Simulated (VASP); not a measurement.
# YPt3 (Fm-3m) in VASP: a series of runs

The runs below take YPt3 through relaxation of cell and atoms, single point, with PBEsol.

Everything below comes from runs of VASP 6.6.1. Logs are shortened: lines on timing, memory, paths and dates and some standing lists are left out, and cuts for length are marked.

**1. The cell of the first run**

It takes space group Fm-3m (No. 225, cubic). The conventional cell has a = 6.539 Å, b = 6.539 Å, c = 6.539 Å, α = 90.00°, β = 90.00°, γ = 90.00°. Within 3.7 Å of Y (site symmetry m-3m) lie 14 Pt at 2.83 to 3.27 Å. Pt (site symmetry m-3m) has 8 Pt at 2.83 Å and 6 Y at 3.27 Å within 3.7 Å. Within 3.7 Å of Pt (site symmetry -43m) lie 4 Y at 2.83 Å and 10 Pt at 2.83 to 3.27 Å.

**2. Relaxation of cell and atoms, PBEsol**

INCAR

```
ALGO = Normal
EDIFF = 1E-7
EDIFFG = -0.03
ENCUT = 500
GGA = PS
GGA_COMPAT = False
IBRION = 2
ISIF = 3
ISMEAR = 0
LASPH = True
LCHARG = False
LREAL = False
LWAVE = False
NELM = 120
NELMIN = 4
NSW = 80
PREC = Accurate
SIGMA = 0.05
```

KPOINTS

```
k-points
0
Gamma
  6 6 6
```

POSCAR

```
YPt3
1.0
    0.0000000000      3.2694555667      3.2694555667
    3.2694555667      0.0000000000      3.2694555667
    3.2694555667      3.2694555667      0.0000000000
Y Pt
1 3
Direct
    0.0000000000      0.0000000000      0.0000000000
    0.5000000000      0.5000000000      0.5000000000
    0.2500000000      0.2500000000      0.2500000000
    0.7500000000      0.7500000000      0.7500000000
```

Potentials or basis: VASP PAW PBE potentials, release 64 (Y_sv, Pt).

On the command line:

```console
> cat potpaw_PBE.64/Y_sv/POTCAR potpaw_PBE.64/Pt/POTCAR > POTCAR
> mpirun -np 1 vasp_std > vasp.out
```

OUTCAR:

```text
EDIFF = 1E-7
   EDIFFG = -0.03
   ENCUT = 500
   GGA = PS
   IBRION = 2
   ISIF = 3
   ISMEAR = 0
   LASPH = True
   LREAL = False
   NELM = 120
   NELMIN = 4
   NSW = 80
   PREC = Accurate

 ion  position               nearest neighbor table
   1  0.000  0.000  0.000-   4 2.83   4 2.83   4 2.83   3 2.83   4 2.83   3 2.83   3 2.83   3 2.83
                             2 3.27   2 3.27   2 3.27   2 3.27   2 3.27   2 3.27
   2  0.500  0.500  0.500-   3 2.83   3 2.83   3 2.83   3 2.83   4 2.83   4 2.83   4 2.83   4 2.83
                             1 3.27   1 3.27   1 3.27   1 3.27   1 3.27   1 3.27
   3  0.250  0.250  0.250-   1 2.83   1 2.83   1 2.83   1 2.83   2 2.83   2 2.83   2 2.83   2 2.83
                             4 3.27   4 3.27   4 3.27   4 3.27   4 3.27   4 3.27
   4  0.750  0.750  0.750-   2 2.83   2 2.83   2 2.83   1 2.83   2 2.83   1 2.83   1 2.83   1 2.83
                             3 3.27   3 3.27   3 3.27   3 3.27   3 3.27   3 3.27

  LATTYP: Found a face centered cubic cell.
 ALAT       =     6.5389111334

  Lattice vectors:

 A1 = (   0.0000000000,   3.2694555667,   3.2694555667)
 A2 = (   3.2694555667,   0.0000000000,   3.2694555667)
 A3 = (   3.2694555667,   3.2694555667,   0.0000000000)

Analysis of symmetry for initial positions (statically):
=====================================================================
 Subroutine PRICEL returns:
 Original cell was already a primitive cell.

 Routine SETGRP: Setting up the symmetry group for a
 face centered cubic supercell.

 Subroutine GETGRP returns: Found 48 space group operations
 (whereof 48 operations were pure point group operations)
 out of a pool of 48 trial point group operations.

The static configuration has the point symmetry O_h .

Analysis of symmetry for dynamics (positions and initial velocities):
=====================================================================
 Subroutine PRICEL returns:
 Original cell was already a primitive cell.

 Routine SETGRP: Setting up the symmetry group for a
 face centered cubic supercell.

 Subroutine GETGRP returns: Found 48 space group operations
 (whereof 48 operations were pure point group operations)
 out of a pool of 48 trial point group operations.

The dynamic configuration has the point symmetry O_h .

 Subroutine INISYM returns: Found 48 space group operations
 (whereof 48 operations are pure point group operations),
 and found     1 'primitive' translations

----------------------------------------------------------------------------------------

                                     Primitive cell

  volume of cell :      69.8966

  direct lattice vectors                    reciprocal lattice vectors
[... 89 lines left out ...]
   ISYM   =      2    0-nonsym 1-usesym 2-fastsym
   POTIM  = 0.5000    time-step for ionic-motion
   TEBEG  =    0.0;   TEEND  =   0.0 temperature during run
   PSTRESS=    0.0 pullay stress
   NELECT =      41.0000    total number of electrons
   NUPDOWN=      -1.0000    fix difference up-down
   EMIN   =  10.00;   EMAX   =-10.00  energy-range for DOS
   EFERMI =   0.00;   METHOD = LEGACY
   ISMEAR =     0;   SIGMA  =   0.05  broadening in eV -4-tet -1-fermi 0-gaus
   EFERMI_NEDOS =   21; number of points for ismear=-14 and -15
   IALGO  =     38    algorithm
   IMIX   =      4    mixing-type and parameters
     AMIX     =   0.40;   BMIX     =  1.00
     AMIX_MAG =   1.60;   BMIX_MAG =  1.00
  volume/ion in A,a.u.               =      17.47       117.92
  Fermi-wavevector in a.u.,A,eV,Ry     =   1.370411  2.589700 25.552081  1.878025
  Thomas-Fermi vector in A             =   2.496199
   LORBIT       =      0    0 simple, 1 ext, 2 COOP (PROOUT), +10 PAW based schemes
   GGA     = PS    functional components
   LHFCALC =     F    Hartree Fock is set to
   AEXX    =    0.0000 exact exchange contribution
   IVDW    =     0    specifies the selected vdW correction
   LEPSILON=     F    determine dielectric tensor
   LRPA    =     F    only Hartree local field effects (RPA)
 conjugate gradient relaxation of ions
 non-spin polarized calculation
 Gauss-broadening in eV      SIGMA  =   0.05
  energy-cutoff  :      500.00
  volume of cell :       69.90
 maximum number of plane-waves:      1807
 NGX is ok and might be reduce to    36
   NGX = 17   NGY = 17   NGZ = 17

 number of electron      41.0000000 magnetization

 Free energy of the ion-electron system (eV)
  ---------------------------------------------------
  ext. energy  EPLUGINS =         0.00000000
  ---------------------------------------------------
  free energy    TOTEN  =       -30.25991068 eV

  energy without entropy =      -30.25421339  energy(sigma->0) =      -30.25706204

 E-fermi :   8.1785     XC(G=0): -12.6245

 val. band max:        8.1752682962   @ k =   0.5000   0.1667   0.0000
 cond. band min:       8.2261605812   @ k =   0.5000   0.3333   0.1667
 fundamental gap:      0.0508922851
 Fermi energy:         8.1784736430

 k-point     1 :       0.0000    0.0000    0.0000
  band No.  band energies     occupation
      1     -33.2567      2.00000
      2     -13.4209      2.00000
      3     -13.4209      2.00000
      4     -13.4209      2.00000
      5      -0.0318      2.00000
      6       2.9539      2.00000
[... 421 lines left out ...]
     23       8.8079      0.00000
     24      11.3808      0.00000

------------------------ aborting loop because EDIFF is reached ----------------------------------------

  FORCE on cell =-STRESS in cart. coord.  units (eV):
  Direction    XX          YY          ZZ          XY          YZ          ZX
  --------------------------------------------------------------------------------------
  -------------------------------------------------------------------------------------
  Total       -0.0876307     -0.0876307     -0.0876307     -0.0000000     -0.0000000      0.0000000
  in kB       -2.0086782     -2.0086782     -2.0086782     -0.0000000     -0.0000000      0.0000000
  external PRESSURE =      -2.0086782 kB  Pullay stress =       0.0000000 kB

 VOLUME and BASIS-vectors are now :
 -----------------------------------------------------------------------------
  energy-cutoff  :      500.00
  volume of cell :       69.90
      direct lattice vectors                 reciprocal lattice vectors
     0.000000000  3.269455567  3.269455567    -0.152930661  0.152930661  0.152930661
     3.269455567  0.000000000  3.269455567     0.152930661 -0.152930661  0.152930661
     3.269455567  3.269455567  0.000000000     0.152930661  0.152930661 -0.152930661

 POSITION                                       TOTAL-FORCE (eV/Angst)
 -----------------------------------------------------------------------------------
      0.00000      0.00000      0.00000        -0.000000     -0.000000     -0.000000
      3.26946      3.26946      3.26946        -0.000000     -0.000000     -0.000000
      1.63473      1.63473      1.63473         0.000000      0.000000      0.000000
      4.90418      4.90418      4.90418        -0.000000     -0.000000     -0.000000
 -----------------------------------------------------------------------------------
    total drift:                                0.000000      0.000000      0.000000

  FREE ENERGIE OF THE ION-ELECTRON SYSTEM (eV)
  ---------------------------------------------------
  free  energy   TOTEN  =       -30.2599106804 eV

  energy  without entropy=      -30.2542133944  energy(sigma->0) =      -30.25706204

 reached required accuracy - stopping structural energy minimisation
```

Run time: 75 s. Hardware: 1 thread of Intel Xeon 8481C, shared host; peak memory 0.22 GiB.

Results:

```
Free energy             : -30.2599 eV
Pressure after relaxing : -0.2 GPa
Band gap on the k mesh  : zero (an odd number of electrons rules out a gap without spin polarisation)
```

Final structure:
```
Y Pt
1.0
     0.00000    3.26946    3.26946
     3.26946    0.00000    3.26946
     3.26946    3.26946    0.00000
Y Pt
1 3
Direct
  0.00000 0.00000 0.00000
  0.50000 0.50000 0.50000
  0.25000 0.25000 0.25000
  0.75000 0.75000 0.75000
```

Caveat: the relaxation stopped at its first step, so nothing moved; the PAW data sets were made with another functional, which shifts forces and pressure a little; spin-orbit coupling is left out, which moves the levels of the heavy elements.

**3. Single point, PBEsol**

INCAR

```
SYSTEM = YPt3
ALGO = Normal
EDIFF = 1E-6
ENCUT = 500
GGA = PS
GGA_COMPAT = .FALSE.
ISIF = 2
ISMEAR = 0
LASPH = .TRUE.
LCHARG = .TRUE.
LELF = .TRUE.
LREAL = .FALSE.
LVHAR = .TRUE.
LWAVE = .FALSE.
NBANDS = 28
NELM = 120
PREC = Accurate
SIGMA = 0.05
```

KPOINTS

```
k-points
0
G
  6 6 6
  0 0 0
```

POSCAR is that of step 2.

Potentials or basis: VASP PAW PBE potentials, release 64 (Y_sv, Pt).

On the command line:

```console
> cat potpaw_PBE.64/Y_sv/POTCAR potpaw_PBE.64/Pt/POTCAR > POTCAR
> mpirun -np 1 vasp_std > vasp.out
```

It took 63 s on 1 thread of Intel Xeon 8481C, shared host; peak memory 0.22 GiB.

The run converged. Its results:

| Item | Value |
| --- | --- |
| Free energy | -30.2599 eV |
| Pressure | -0.2 GPa |
| Band gap on the k mesh | zero (an odd number of electrons rules out a gap without spin polarisation) |

Levels at points of the mesh, in eV from the Fermi level:
| k point | band 17 | band 18 | band 19 | band 20 | band 21 | band 22 | band 23 | band 24 |
| --- | --- | --- | --- | --- | --- | --- | --- | --- |
| (0.00, 0.00, 0.00) | -0.91 | -0.91 | -0.77 | -0.77 | 3.10 | 3.10 | 3.10 | 3.47 |
| (0.50, 0.00, 0.00) | -1.07 | -1.07 | -0.53 | -0.53 | 0.19 | 2.16 | 2.16 | 4.22 |
| (0.50, 0.50, 0.00) | -1.03 | -1.03 | -0.83 | -0.24 | -0.15 | 1.19 | 1.19 | 1.51 |

Caveat: the PAW data sets were made with another functional, which shifts forces and pressure a little; spin-orbit coupling is left out, which moves the levels of the heavy elements.

The gap in the log of VASP goes by the Fermi energy; the results here count the filled bands.